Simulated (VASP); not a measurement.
Here is the system:

```xyz
2
Lattice="-0.0155 3.1063 3.1063 3.0908 0.0000 3.0908 3.1063 3.1063 -0.0155" Properties=species:S:1:pos:R:3 pbc="T T T"
Pb     0.0000     0.0000     0.0000
Se     3.0908     3.1063     3.0908
```

Method: PBE GGA, VASP's PBE PAW potentials (set 64) (plane waves; VASP). Run with 480 eV cut-off, 8×8×8 Γ-centred mesh, Gaussian smearing of 0.050 eV, potentials Pb_d Se.

Question: What does the run give for the energy per atom (σ→0)?

Answer: 
The energy per atom (σ→0) comes out as -4.099 eV/atom.

Only differences to runs with the same potentials and settings are physical.

The compound is PbSe in the rock salt structure. This cell was strained or had an atom moved on purpose.
